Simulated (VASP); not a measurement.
A 62-atom supercell of GaP (zinc blende) holds Ga vacancy with a neighbouring P vacancy in charge state -2. It is relaxed twice, with the total moment held at 0 and at 2 μB. All values below come from PBE GGA, VASP's PBE PAW potentials (set 64) (plane waves; VASP 6.6.1). Settings: PREC = Normal, LREAL = Auto, ISYM = 0, NELECT = 250.0, EDIFF = 1E-5, 400 eV cut-off, 1×1×1 Γ-centred mesh, Gaussian smearing of 0.050 eV, potentials Ga P.

The cell is charged, with a uniform compensating background. The supercell is sampled at Γ alone, which is coarse: total energies, pressure and levels can be off, energies of defects by several tenths of an eV.

Which spin state lies lower, and by how much?

The state with 0 μB lies lower, by 1.11 eV.

The cell is a supercell with a defect, built from GaP (zinc blende).
